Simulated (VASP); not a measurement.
# RbIrS3 (Pm-3m) in VASP: further runs, part 2 of 2

VASP 6.6.1. The steps go on from the part before.

## (3) Relaxation of cell and atoms, PBEsol

This run uses another cell than the first one, of 24.70 Å³/atom, 1.160 times its volume.

The input, INCAR:

```
SYSTEM = RbIrS3
PREC = Accurate ; ENCUT = 600
EDIFF = 1E-7 ; ISMEAR = -1
SIGMA = 0.02 ; LREAL = .False.
LASPH = .True. ; NELM = 100
ALGO = Normal ; ISIF = 3
LWAVE = .False. ; LCHARG = .False.
GGA = PS ; IBRION = 2
NSW = 100 ; EDIFFG = -0.01
```

The input, KPOINTS:

```
regular mesh
0
Gamma
  4 4 4
  0 0 0
```

The input, POSCAR:

```
RbIrS3
1.0
    4.9797000000      0.0000000000      0.0000000000
    0.0000000000      4.9797000000      0.0000000000
    0.0000000000      0.0000000000      4.9797000000
Rb Ir S
1 1 3
Direct
    0.0000000000      0.0000000000      0.0000000000
    0.5000000000      0.5000000000      0.5000000000
    0.5000000000      0.5000000000      0.0000000000
    0.5000000000      0.0000000000      0.5000000000
    0.0000000000      0.5000000000      0.5000000000
```

Potentials or basis: VASP PAW PBE potentials, release 64 (Rb_sv, Ir, S).

The run is started by

```bash
cat potpaw_PBE.64/Rb_sv/POTCAR potpaw_PBE.64/Ir/POTCAR potpaw_PBE.64/S/POTCAR > POTCAR
mpirun -np 1 vasp_std > vasp.out
```

OUTCAR:

```text
SYSTEM = RbIrS3
   PREC = Accurate
   ENCUT = 600
   EDIFF = 1E-7
   ISMEAR = -1
   LREAL = .False.
   LASPH = .True.
   NELM = 100
   ISIF = 3
   GGA = PS
   IBRION = 2
   NSW = 100
   EDIFFG = -0.01

 ion  position               nearest neighbor table
   1  0.000  0.000  0.000-   3 3.52   4 3.52   5 3.52   4 3.52   5 3.52   3 3.52   5 3.52   5 3.52
                             3 3.52   4 3.52   4 3.52   3 3.52   2 4.31   2 4.31   2 4.31   2 4.31
   2  0.500  0.500  0.500-   3 2.49   4 2.49   5 2.49   3 2.49   4 2.49   5 2.49   1 4.31   1 4.31
                             1 4.31   1 4.31   1 4.31   1 4.31   1 4.31   1 4.31
   3  0.500  0.500  0.000-   2 2.49   2 2.49   1 3.52   1 3.52   1 3.52   1 3.52
   4  0.500  0.000  0.500-   2 2.49   2 2.49   1 3.52   1 3.52   1 3.52   1 3.52
   5  0.000  0.500  0.500-   2 2.49   2 2.49   1 3.52   1 3.52   1 3.52   1 3.52

  LATTYP: Found a simple cubic cell.
 ALAT       =     4.9797000000

  Lattice vectors:

 A1 = (   4.9797000000,   0.0000000000,   0.0000000000)
 A2 = (   0.0000000000,   4.9797000000,   0.0000000000)
 A3 = (   0.0000000000,   0.0000000000,   4.9797000000)

Analysis of symmetry for initial positions (statically):
=====================================================================
 Subroutine PRICEL returns:
 Original cell was already a primitive cell.

 Routine SETGRP: Setting up the symmetry group for a
 simple cubic supercell.

 Subroutine GETGRP returns: Found 48 space group operations
 (whereof 48 operations were pure point group operations)
[... 145 lines left out ...]

--------------------------------------- Ionic step        1  -------------------------------------------

 number of electron      36.0000003 magnetization

 Free energy of the ion-electron system (eV)
  ---------------------------------------------------
  ext. energy  EPLUGINS =         0.00000000
  ---------------------------------------------------
  free energy    TOTEN  =       -23.92821457 eV

  energy without entropy =      -23.91722076  energy(sigma->0) =      -23.92271767

 E-fermi :   2.2852     XC(G=0):  -9.4279

 val. band max:        2.2776529990   @ k =   0.5000   0.5000   0.0000
 cond. band min:       2.3807816516   @ k =   0.5000   0.5000   0.2500
 fundamental gap:      0.1031286526
 Fermi energy:         2.2852064014

 k-point     1 :       0.0000    0.0000    0.0000
  band No.  band energies     occupation
      1     -23.0024      2.00000
      2     -10.5525      2.00000
      3      -9.2617      2.00000
      4      -9.2617      2.00000
      5      -7.1707      2.00000
      6      -7.1707      2.00000
[... 316 lines left out ...]
--------------------------------------- Ionic step        3  -------------------------------------------

 number of electron      35.9999994 magnetization

 Free energy of the ion-electron system (eV)
  ---------------------------------------------------
  ext. energy  EPLUGINS =         0.00000000
  ---------------------------------------------------
  free energy    TOTEN  =       -24.45148945 eV

  energy without entropy =      -24.44105040  energy(sigma->0) =      -24.44626992

 E-fermi :   3.6436     XC(G=0): -10.1043

 val. band max:        3.6378019063   @ k =   0.2500   0.0000   0.0000
 cond. band min:       3.7536176778   @ k =   0.5000   0.5000   0.2500
 fundamental gap:      0.1158157715
 Fermi energy:         3.6436368084

 k-point     1 :       0.0000    0.0000    0.0000
  band No.  band energies     occupation
      1     -21.6616      2.00000
      2     -10.0366      2.00000
      3      -8.4165      2.00000
      4      -8.4165      2.00000
      5      -5.9126      2.00000
      6      -5.9126      2.00000
[... 271 lines left out ...]
  FREE ENERGIE OF THE ION-ELECTRON SYSTEM (eV)
  ---------------------------------------------------
  free  energy   TOTEN  =       -24.4514894513 eV

  energy  without entropy=      -24.4410503958  energy(sigma->0) =      -24.44626992

 reached required accuracy - stopping structural energy minimisation
```

CONTCAR:

```text
RbIrS3
   1.00000000000000
     4.7461729229841874    0.0000000000000000    0.0000000000000000
     0.0000000000000000    4.7461729229841874    0.0000000000000000
    -0.0000000000000000   -0.0000000000000000    4.7461729229841874
  Rb              Ir              S
     1     1     3
Direct
     0.0000000000000000    0.0000000000000000    0.0000000000000000
     0.5000000000000000    0.5000000000000000    0.5000000000000000
     0.5000000000000000    0.5000000000000000    0.0000000000000000
     0.5000000000000000    0.0000000000000000    0.5000000000000000
     0.0000000000000000    0.5000000000000000    0.5000000000000000

  0.00000000E+00  0.00000000E+00  0.00000000E+00
  0.00000000E+00  0.00000000E+00  0.00000000E+00
  0.00000000E+00  0.00000000E+00  0.00000000E+00
  0.00000000E+00  0.00000000E+00  0.00000000E+00
  0.00000000E+00  0.00000000E+00  0.00000000E+00
```

It took 55 s on 1 thread of Intel Xeon 6975P-C (Granite Rapids), shared host; peak memory 0.27 GiB.

Results:

- Free energy: -24.4515 eV
- Relaxed volume: 21.38 Å³/atom
- Relaxed cell: a = 4.746 Å, b = 4.746 Å, c = 4.746 Å, α = 90.00°, β = 90.00°, γ = 90.00°
- Space group after relaxing (to 0.05 Å): Pm-3m (No. 221)
- Energy gained by relaxing: 104.7 meV/atom
- Ionic steps: 3
- Pressure after relaxing: 0.0 GPa
- Band gap on the k mesh: none (metal or under the smearing width)

The path:
```
step  energy change (eV)  largest force (eV/Å)  pressure (GPa)  volume (Å³)
   1              0.0000                0.0000           -8.78       123.48
   2             -0.4204                0.0000            5.77       100.85
   3             -0.5233                0.0000           -0.02       106.91
```

Final structure:
```cif
data_structure
_symmetry_space_group_name_H-M 'P 1'
_symmetry_Int_Tables_number 1
_cell_length_a 4.7462
_cell_length_b 4.7462
_cell_length_c 4.7462
_cell_angle_alpha 90.000
_cell_angle_beta 90.000
_cell_angle_gamma 90.000
_cell_volume 106.91
loop_
_atom_site_label
_atom_site_type_symbol
_atom_site_fract_x
_atom_site_fract_y
_atom_site_fract_z
_atom_site_occupancy
Rb1 Rb 0.00000 0.00000 0.00000 1
Ir1 Ir 0.50000 0.50000 0.50000 1
S1 S 0.50000 0.50000 0.00000 1
S2 S 0.50000 0.00000 0.50000 1
S3 S 0.00000 0.50000 0.50000 1
```

Levels at points of the mesh, in eV from the Fermi level:
| k point | band 14 | band 15 | band 16 | band 17 | band 18 | band 19 | band 20 | band 21 | band 22 |
| --- | --- | --- | --- | --- | --- | --- | --- | --- | --- |
| (0.00, 0.00, 0.00) | -1.16 | -1.16 | -1.08 | -1.08 | -1.08 | -0.28 | -0.28 | -0.28 | 2.40 |
| (0.50, 0.00, 0.00) | -2.32 | -1.74 | -1.12 | -0.74 | -0.74 | 0.46 | 0.46 | 0.74 | 6.71 |
| (0.50, 0.50, 0.00) | -1.60 | -1.60 | -0.34 | -0.04 | 0.28 | 0.28 | 0.28 | 5.65 | 7.36 |
| (0.50, 0.50, 0.50) | 0.30 | 0.30 | 0.30 | 0.34 | 0.34 | 0.34 | 5.12 | 5.70 | 5.70 |

Caveat: the PAW data sets were made with another functional, which shifts forces and pressure a little. The run has no spin-orbit coupling, so splittings on Ir are missing.
